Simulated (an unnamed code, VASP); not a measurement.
# Al2AsNO2 (Al2O2 under honeycomb AsN, AB): VASP beside the unnamed code, part 2 of 2

Aim: how closely do two programs agree when they are given the same cell, functional and k mesh? The cell is taken from a series of runs on this material, whose earlier steps may have relaxed, scaled, displaced or heated it; both programs get it as it stands.

VASP 6.6.1 and the unnamed code.

So far: Starting point; the unnamed code: single point, PBE with D3(BJ).

## 3. VASP: single point, PBE with D3(BJ)

Level of this step: PBE with D3(BJ); plane waves and PAW (O, Al, N, As) (VASP).

The same cell, functional, mesh and smearing now go to VASP, with its own data sets.

Lines of VASP's logs that name or quote its potential files are left out.

INCAR

```
SYSTEM = Al2AsNO2
PREC = Accurate
ENCUT = 520
EDIFF = 1E-06
NELM = 120
ISMEAR = -1
SIGMA = 0.05
LREAL = .FALSE.
ALGO = Normal
GGA = PE
IVDW = 12
NBANDS = 20
LORBIT = 11
LWAVE = .FALSE.
LCHARG = .FALSE.
ISIF = 2
LDIPOL = .TRUE.
IDIPOL = 3
DIPOL = 0.5 0.5 0.496
LVHAR = .TRUE.
LASPH = .TRUE.
GGA_COMPAT = .FALSE.
NELMDL = -8
KPAR = 2
```

POSCAR

```
Al2AsNO2
1.0
    2.9557328725      0.0000000000      0.0000000000
   -1.4778664362      2.5597397544      0.0000000000
    0.0000000000      0.0000000000     25.5263025769
O Al N As
2 2 1 1
Direct
    0.3333333333      0.6666666667      0.3525775021
    0.3333333333      0.6666666667      0.5061339203
    0.0000000000      0.0000000000      0.3786326697
    0.0000000000      0.0000000000      0.4812623795
    0.0000000000      0.0000000000      0.6101219632
    0.6666666667      0.3333333333      0.6474224979
```

KPOINTS

```
Automatic mesh
0
Gamma
18 18 1
0 0 0
```

PAW data sets: O, Al, N and As (PBE family, release 64).

On the command line:

```bash
$ mpirun -np 2 vasp_std
```

Numbers of over 12 decimals in the logs are rounded to 6 here.

Output:

```text
[banner, memory and clock lines left out]
running    2 mpi-ranks, on    1 nodes
 distrk:  each k-point on    1 cores,    2 groups
 distr:  one band on    1 cores,    1 groups

 POSCAR found type information on POSCAR O AlN As
 POSCAR found :  4 types and       6 ions
 LDA part: xc-table for (Slater+PW92), standard interpolation
 POSCAR, INCAR and KPOINTS ok, starting setup
 FFT: planning ... GRIDC
 FFT: planning ... GRID_SOFT
 FFT: planning ... GRID
 WAVECAR not read
 entering main loop
       N       E                     dE             d eps       ncg     rms          rms(c)
DAV:   1     0.226101154059E+03    0.22610E+03   -0.11304E+04  1480   0.110E+03
DAV:   2    -0.963537801756E+01   -0.23574E+03   -0.22634E+03  2108   0.251E+02
DAV:   3    -0.423084235220E+02   -0.32673E+02   -0.32326E+02  1760   0.106E+02
DAV:   4    -0.433458687974E+02   -0.10374E+01   -0.10346E+01  2056   0.210E+01
DAV:   5    -0.433609050978E+02   -0.15036E-01   -0.15031E-01  1928   0.235E+00
DAV:   6    -0.433612985601E+02   -0.39346E-03   -0.39338E-03  2200   0.362E-01
DAV:   7    -0.433613081743E+02   -0.96142E-05   -0.96137E-05  2104   0.521E-02
DAV:   8    -0.433613084121E+02   -0.23781E-06   -0.23787E-06  1880   0.679E-03    0.141E+01
DAV:   9    -0.383754726255E+02    0.49858E+01   -0.30459E+01  1880   0.346E+01    0.581E+00
DAV:  10    -0.382882426788E+02    0.87230E-01   -0.29815E+00  1720   0.954E+00    0.336E+00
DAV:  11    -0.382271415291E+02    0.61101E-01   -0.30174E-01  1844   0.412E+00    0.132E+00
DAV:  12    -0.382215534884E+02    0.55880E-02   -0.72597E-02  1940   0.221E+00    0.470E-01
DAV:  13    -0.382119129734E+02    0.96405E-02   -0.29781E-02  1832   0.142E+00    0.249E-01
DAV:  14    -0.382100369682E+02    0.18760E-02   -0.57530E-03  1752   0.486E-01    0.147E-01
[...]
DAV:  21    -0.382087665725E+02   -0.42751E-04   -0.73670E-06  1876   0.203E-02    0.376E-03
DAV:  22    -0.382088028576E+02   -0.36285E-04   -0.34512E-06  1704   0.914E-03    0.253E-03
DAV:  23    -0.382088295907E+02   -0.26733E-04   -0.29456E-06  1636   0.944E-03    0.166E-03
DAV:  24    -0.382088399701E+02   -0.10379E-04   -0.71622E-07  1468   0.471E-03    0.670E-04
DAV:  25    -0.382088479026E+02   -0.79325E-05   -0.62308E-07  1436   0.391E-03    0.690E-04
DAV:  26    -0.382088515309E+02   -0.36282E-05   -0.16722E-07  1380   0.229E-03    0.193E-04
DAV:  27    -0.382088534140E+02   -0.18831E-05   -0.79955E-08  1320   0.106E-03    0.139E-04
DAV:  28    -0.382088539010E+02   -0.48705E-06   -0.12267E-08  1352   0.441E-04
   1 F= -.39278083E+02 E0= -.39275633E+02  d E =-.490012E-02
```

From OUTCAR (step 3):

```text
ion  position               nearest neighbor table
   1  0.333  0.667  0.353-   3 1.83   3 1.83   3 1.83
   2  0.333  0.667  0.506-   4 1.82   4 1.82   4 1.82
   3  0.000  0.000  0.379-   1 1.83   1 1.83   1 1.83   4 2.62
   4  0.000  0.000  0.481-   2 1.82   2 1.82   2 1.82   3 2.62
   5  0.000  0.000  0.610-   6 1.95   6 1.95   6 1.95
   6  0.667  0.333  0.647-   5 1.95   5 1.95   5 1.95

  LATTYP: Found a hexagonal cell.
 ALAT       =     2.9557328725
 C/A-ratio  =     8.6362007928

 Subroutine GETGRP returns: Found  6 space group operations
 (whereof  6 operations were pure point group operations)

The static configuration has the point symmetry C_3v.

 Found     37 irreducible k-points:

   k-points           NKPTS =     37   k-points in BZ     NKDIM =     37   number of bands    NBANDS=     20

   dimension x,y,z NGX =    24 NGY =   24 NGZ =  192
   dimension x,y,z NGXF=    48 NGYF=   48 NGZF=  384

   ENCUT  =  520.0 eV  38.22 Ry    6.18 a.u.   5.50  5.50 47.46*2*pi/ulx,y,z

   NELECT =      28.0000    total number of electrons

 k-points in reciprocal lattice and weights: Automatic mesh
   0.00000000  0.00000000  0.00000000       0.003
   0.05555556 -0.00000000  0.00000000       0.019
   0.11111111 -0.00000000  0.00000000       0.019
   0.16666667  0.00000000  0.00000000       0.019
   0.22222222  0.00000000  0.00000000       0.019
   0.27777778  0.00000000  0.00000000       0.019
   0.33333333  0.00000000  0.00000000       0.019
   0.38888889  0.00000000  0.00000000       0.019
   0.44444444  0.00000000  0.00000000       0.019
[...]
0.33333333  0.27777778  0.00000000       0.037
   0.33333333  0.33333333  0.00000000       0.006

 dipolmoment           0.000000      0.000000     -0.052248 electrons x Angstroem

 average (electrostatic) potential at core
       1 -76.3995       2 -76.4394       3 -80.4540       4 -80.4739       5 -70.4600
       6 -56.9316

 E-fermi :  -0.2087

 k-point     1 :       0.0000    0.0000    0.0000
  band No.  band energies     occupation
    ...
     10      -4.6476      2.00000
     11      -3.6930      2.00000
     12      -3.6930      2.00000
     13      -2.9892      2.00000
     14      -2.0184      2.00000
     15       0.5186      0.00000
     16       1.8129      0.00000
     17       3.3022      0.00000
     18       4.0682      0.00000
     19       4.3535      0.00000
    ...

 k-point     2 :       0.0556   -0.0000    0.0000
  band No.  band energies     occupation
    ...
     10      -4.6696      2.00000
     11      -4.0587      2.00000
     12      -3.7666      2.00000
     13      -2.8795      2.00000
     14      -1.9828      2.00000
     15       0.7753      0.00000
     16       1.9601      0.00000
     17       3.3778      0.00000
     18       4.0925      0.00000
     19       4.1796      0.00000
    ...

 k-point     3 :       0.1111   -0.0000    0.0000
  band No.  band energies     occupation
    ...
     10      -4.8312      2.00000
     11      -4.7320      2.00000
     12      -3.9690      2.00000
     13      -2.6800      2.00000
     14      -1.9002      2.00000
     15       1.3076      0.00000
     16       2.3495      0.00000
     17       3.4460      0.00000
     18       3.7237      0.00000
     19       4.4072      0.00000
    ...

 Edisp (eV)   -1.06923

  Total       0.16944     0.16944     0.00879     0.00000     0.00000    -0.00000
  in kB       1.40563     1.40563     0.07292     0.00000     0.00000    -0.00000
  external pressure =        0.96 kB  Pullay stress =        0.00 kB

  energy-cutoff  :      520.00
  volume of cell :      193.13
      direct lattice vectors                 reciprocal lattice vectors
     2.955732873  0.000000000  0.000000000     0.338325567  0.195332357  0.000000000
    -1.477866436  2.559739754  0.000000000     0.000000000  0.390664714  0.000000000
     0.000000000  0.000000000 25.526302577     0.000000000  0.000000000  0.039175278

 POSITION                                       TOTAL-FORCE (eV/Angst)
 -----------------------------------------------------------------------------------
     -0.00000      1.70649      9.00000         0.000000     -0.000000      0.022501
     -0.00000      1.70649     12.91973        -0.000000      0.000000     -0.011160
      0.00000      0.00000      9.66509        -0.000000      0.000000     -0.016557
      0.00000      0.00000     12.28485         0.000000     -0.000000      0.004093
      0.00000      0.00000     15.57416         0.000000     -0.000000     -0.114308
      1.47787      0.85325     16.52630         0.000000     -0.000000      0.115429
 -----------------------------------------------------------------------------------
    total drift:                                0.000000     -0.000000      0.000325

  FREE ENERGIE OF THE ION-ELECTRON SYSTEM (eV)
  ---------------------------------------------------
  free  energy   TOTEN  =       -39.2780832608 eV

  energy  without entropy=      -39.2731831392  energy(sigma->0) =      -39.27563320

 vacuum level on the upper side and lower side of the slab         3.595         4.845

 total charge
# of ion       s       p       d       tot
------------------------------------------
    1        1.556   3.581   0.000   5.137
    2        1.557   3.593   0.000   5.150
    3        0.370   0.405   0.000   0.774
    4        0.368   0.410   0.000   0.777
    5        1.298   2.350   0.000   3.648
    6        1.267   1.345   0.128   2.741
--------------------------------------------------
tot          6.416  11.684   0.128  18.228

[... 3 further parts left out ...]
```

## 4. Differences

Known differences besides the potentials themselves: the data sets hold 38 valence electrons in the unnamed code (on its default PAW (the set named soft_2) files) and 28 in VASP; the cutoff is 420 eV in the unnamed code and 520 eV in VASP. Total energies have different zeros and are not compared.

The two programs side by side:

| quantity | unnamed code | VASP | difference |
| --- | --- | --- | --- |
| work function, lower of the two faces (eV) | 3.77 | 3.80 | -0.03 |
| work function, higher of the two faces (eV) | 5.02 | 5.05 | -0.04 |

Where the cell holds vacuum, a pressure given here is an average over it and none of the material.

## 5. VASP: single point, PBE, spin-orbit coupling

With cell and atoms fixed, the geometry can't cause a difference; cores, projectors, grids and the points listed under the comparison can.

INCAR

```
SYSTEM = Al2AsNO2
PREC = Accurate
ENCUT = 520
EDIFF = 1E-06
NELM = 200
ISMEAR = -1
SIGMA = 0.05
LREAL = .FALSE.
ALGO = Normal
GGA = PE
LNONCOLLINEAR = .TRUE.
MAGMOM = 0 0 0 0 0 0 0 0 0 0 0 0 0 0 0 0 0 0
NBANDS = 40
GGA_COMPAT = .FALSE.
LASPH = .TRUE.
LSORBIT = .TRUE.
LORBIT = 11
LWAVE = .FALSE.
LCHARG = .FALSE.
ISIF = 2
LDIPOL = .TRUE.
IDIPOL = 3
DIPOL = 0.5 0.5 0.496
LVHAR = .TRUE.
NELMDL = -8
KPAR = 2
```

POSCAR is that of step 3.

KPOINTS

```
Automatic mesh
0
Gamma
12 12 1
0 0 0
```

On the command line:

```bash
$ mpirun -np 2 vasp_ncl
```

Output:

```text
[... set-up lines as in an earlier step ...]
 entering main loop
       N       E                     dE             d eps       ncg     rms          rms(c)
DAV:   1     0.229932832642E+03    0.22993E+03   -0.11256E+04  2520   0.111E+03
DAV:   2    -0.551842401983E+01   -0.23545E+03   -0.22582E+03  3432   0.261E+02
DAV:   3    -0.421386628507E+02   -0.36620E+02   -0.36152E+02  3040   0.109E+02
DAV:   4    -0.433451375211E+02   -0.12065E+01   -0.12025E+01  3272   0.223E+01
[...]
DAV:  28    -0.382203026062E+02   -0.10802E-05   -0.23147E-08  2024   0.755E-04    0.149E-04
DAV:  29    -0.382203043766E+02   -0.17704E-05   -0.66130E-08  2048   0.763E-04    0.129E-04
DAV:  30    -0.382203046636E+02   -0.28698E-06   -0.87923E-09  2136   0.388E-04
   1 F= -.38220305E+02 E0= -.38218284E+02  d E =-.404163E-02  mag=     0.0000     0.0000     0.0000
```

OUTCAR, selected parts (step 5):

```text
  Total        1.2562438      1.2562438      0.8636122      0.0000000      0.0000000      0.0000000
  in kB       10.4216292     10.4216292      7.1644103      0.0000000      0.0000000      0.0000000
  external PRESSURE =       9.3358896 kB  Pullay stress =       0.0000000 kB

 POSITION                                       TOTAL-FORCE (eV/Angst)
 -----------------------------------------------------------------------------------
     -0.00000      1.70649      9.00000         0.000000     -0.000000     -0.012563
     -0.00000      1.70649     12.91973        -0.000000      0.000000     -0.022641
      0.00000      0.00000      9.66509        -0.000000      0.000000     -0.090599
      0.00000      0.00000     12.28485        -0.000000      0.000000     -0.011204
      0.00000      0.00000     15.57416        -0.000000      0.000000     -0.085118
      1.47787      0.85325     16.52630        -0.000000      0.000000      0.222124
 -----------------------------------------------------------------------------------
    total drift:                                0.000000     -0.000000      0.000307

  FREE ENERGIE OF THE ION-ELECTRON SYSTEM (eV)
  ---------------------------------------------------
  free  energy   TOTEN  =       -38.2203046636 eV

  energy  without entropy=      -38.2162630368  energy(sigma->0) =      -38.21828385

 magnetization (x)
# of ion       s       p       d       tot
------------------------------------------
    1        0.000   0.000   0.000   0.000
    2        0.000   0.000   0.000   0.000
    3        0.000   0.000   0.000   0.000
    4        0.000   0.000   0.000   0.000
    5        0.000  -0.000   0.000   0.000
    6        0.000   0.000   0.000   0.000
--------------------------------------------------
tot          0.000   0.000   0.000   0.000

 magnetization (y)
# of ion       s       p       d       tot
------------------------------------------
    1        0.000   0.000   0.000   0.000
    2       -0.000  -0.000   0.000  -0.000
    3        0.000   0.000   0.000   0.000
    4        0.000   0.000   0.000   0.000
    5        0.000   0.000   0.000   0.000
    6        0.000   0.000   0.000   0.000
--------------------------------------------------
tot          0.000  -0.000   0.000  -0.000

 magnetization (z)
# of ion       s       p       d       tot
------------------------------------------
    1        0.000  -0.000   0.000  -0.000
    2        0.000  -0.000   0.000  -0.000
    3       -0.000   0.000   0.000  -0.000
    4       -0.000   0.000   0.000   0.000
    5        0.000   0.000   0.000   0.000
    6        0.000  -0.000   0.000  -0.000
--------------------------------------------------
tot         -0.000   0.000   0.000   0.000

[... 1 part as in an earlier step ...]

[... 2 further parts left out ...]
[key lines of the parts left out:]
E-fermi :  -0.2181
```

## 6. The unnamed code: single point, PBE, spin-orbit coupling

The same cell, functional, mesh and smearing now go to the unnamed code, which takes its cutoff from its data sets.

The cell is taken from a series of runs on this material, whose earlier steps may have relaxed, scaled, displaced or heated it; both programs get it as it stands.

input.yaml

```yaml
crystal:
  lattice:
    - [2.9557328725, 0.0, 0.0]
    - [-1.4778664362, 2.5597397544, 0.0]
    - [0.0, 0.0, 25.5263025769]
  atoms:
    - { symbol: O, position: [0.3333333333, 0.6666666667, 0.3525775021] }
    - { symbol: Al, position: [0.0, 0.0, 0.3786326697] }
    - { symbol: Al, position: [0.0, 0.0, 0.4812623795] }
    - { symbol: O, position: [0.3333333333, 0.6666666667, 0.5061339203] }
    - { symbol: "N", position: [0.0, 0.0, 0.6101219632] }
    - { symbol: As, position: [0.6666666667, 0.3333333333, 0.6474224979] }
kpoints:
  mp_grid: { grid: [12, 12, 1] }
  band_path:
    path: [[0, 0, 0], [0.5, 0, 0], [0.33333333, 0.33333333, 0], [0, 0, 0]]
    npoints: 16
hamiltonian:
  xc: pbe
  pseudopotentials: { kind: paw_fr }
magnetization:
  noncollinear: true
  spin_orbit: true
scf:
  occupations: { method: fermi_dirac, width: 0.05 }
  convergence: { dr2_threshold: 1.0e-09 }
efield:
  axis: 3
  dipole_correction: true
  ramp_position: 0.97
  ramp_width: 0.06
  amplitude: 0
output:
  write_potential: true
  write_density: true
  volumetric_format: npy
```

On the command line:

```bash
$ dft run input.yaml --threads 4 --pin off --max-ram 6144MiB --backend cpu --events-out ev --progress --plain --runs-dir out
```

Output:

```text
[...]
non-collinear run that drives no moment, with spin-orbit: no starting moment large enough to seed its density (crystal.atoms[].spin), no starting occupations that ask for one, no magnetisation constraint and no magnetic field, so the semilocal B_xc is pinned to zero
Crystal: 6 atoms, lattice volume = 193.130 Å³
[...]
k-point 1: bands = [... 34 lower, -1.8355, -1.8274, -0.9970, -0.9969, 2.0027, 2.0188, 3.0778, 3.0781, ... 8 higher]
  k-point 2: bands = [... 34 lower, -1.5226, -1.5222, -0.8578, -0.8540, 2.5879, 2.5999, 3.7898, 3.7977, ... 8 higher]
  k-point 18: bands = [... 34 lower, -2.5065, -2.5040, 0.8397, 0.8424, 1.5256, 1.5793, 2.3294, 2.3308, ... 8 higher]
[key lines of the parts left out:]
SCF converged after 14 iterations
Magnetization: |M| = 0.0000 μB,  M = (+0.0000, +0.0000, +0.0000) μB
Free energy (F): -7452.886344 eV
Fermi energy:    0.747633 eV
Dipole field:    D = 0.047906 V/Å  (p = 0.051130 e·Å, saw-weighted, corrected)
Work function:   Φ+ = 3.7952 eV   Φ− = 5.0180 eV
```

The job ended after 43 s (4 threads of Arm Neoverse V1, shared host; peak memory 1.2 GiB).

## 7. Differences

What differs besides the data sets and the points named for the pairs above, as far as they apply: spin-orbit coupling enters by fully relativistic files in the unnamed code and inside the spheres in VASP; the data sets hold 38 valence electrons in the unnamed code (on its fully relativistic PAW (standard-fr) files) and 28 in VASP. Total energies have different zeros and are not compared.

Compared:

| quantity | unnamed code | VASP | difference |
| --- | --- | --- | --- |
| work function, lower of the two faces (eV) | 3.80 | 3.82 | -0.03 |
| work function, higher of the two faces (eV) | 5.02 | 5.05 | -0.04 |

Where the cell holds vacuum, a pressure given here is an average over it and none of the material.

## 8. Outcome

```yaml
difference_in_work_function_higher_of_the_two_faces_single_point_pbe_with_d3_bj: -0.038 eV
difference_in_work_function_higher_of_the_two_faces_single_point_pbe_spin_orbit_coupling: -0.036 eV
```

In words: The difference in work function, higher of the two faces is -0.038 eV (single point, PBE with D3(BJ)). The data sets hold unlike numbers of valence electrons (38 in the unnamed code and 28 in VASP), so part of the differences may come from the potentials. Such differences can come from data sets, numerical settings and the points named under the comparisons, not from the functional's error against experiment.

[Lines on the potential files, build, host, timing and source positions are cut from VASP's logs without a mark.]

[Logs are printed without paths, hosts, clocks, repeated set-up lines and the standing remarks that a program may print on its own settings, such as how far it seeks lower states.]

[Hosts, paths, dates, database ids (printed as entryN), source tags and the programs' standing remarks are cut or masked in the printed files.]

[VASP runs that did not converge can be left out without a line of their own.]
